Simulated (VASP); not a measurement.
These are SCAN meta-GGA, VASP's PBE PAW potentials (set 64) (plane waves; VASP) values and carry that method's errors.

VASP ran on this input.

File KPOINTS:
```
Automatic mesh
0
Gamma
7 7 7
0 0 0
```

INCAR:
```
SYSTEM = GaSb
PREC = Accurate
ENCUT = 520
EDIFF = 1E-6
NELM = 100
ALGO = Normal
LREAL = .FALSE.
LASPH = .TRUE.
ISMEAR = 0
SIGMA = 0.05
METAGGA = SCAN
LMIXTAU = .TRUE.
LMAXMIX = 4
LWAVE = .FALSE.
LCHARG = .FALSE.
IBRION = 2
ISIF = 3
NSW = 60
EDIFFG = -0.01
```

**POSCAR**
```
GaSb
1.0
  0.0000000000   3.0500000000   3.0500000000
  3.0500000000   0.0000000000   3.0500000000
  3.0500000000   3.0500000000   0.0000000000
Ga Sb
1 1
Cartesian
  0.0000000000   0.0000000000   0.0000000000
  1.5250000000   1.5250000000   1.5250000000
```

POTCAR, in this order: Ga_d Sb (PBE.64 set). Program: vasp_std.

Unless said otherwise, spin-orbit coupling is left out, though it shifts the bands of the heavy elements here.

Q: Predict the energy per atom (σ→0), volume per atom, band gap (on the k-mesh).

A: 
```yaml
energy per atom (σ→0): -26.955 eV/atom
band gap (on the k-mesh): none (metal, semimetal or under 0.01 eV)
volume_per_atom: 28.66 Å³/atom
```

**OSZICAR**
```
...
DAV:   6    -0.539096970507E+02   -0.14900E-05   -0.39466E-05   520   0.868E-02    0.333E-03
DAV:   7    -0.539097208285E+02   -0.23778E-04   -0.19245E-05   525   0.507E-02    0.142E-03
DAV:   8    -0.539097153780E+02    0.54506E-05   -0.48706E-06   520   0.244E-02    0.659E-04
DAV:   9    -0.539097238021E+02   -0.84242E-05   -0.71915E-07   320   0.115E-02    0.384E-04
DAV:  10    -0.539097248163E+02   -0.10142E-05   -0.81894E-07   325   0.118E-02    0.242E-04
DAV:  11    -0.539097258388E+02   -0.10225E-05   -0.86054E-08   260   0.368E-03    0.871E-05
DAV:  12    -0.539097257540E+02    0.84775E-07   -0.10350E-08   260   0.136E-03
   4 F= -.53909726E+02 E0= -.53909596E+02  d E =-.323245E-03
```

The compound is GaSb in the zinc blende structure. This run relaxes it. Symmetry was kept, so distortions that lower it aren't found.
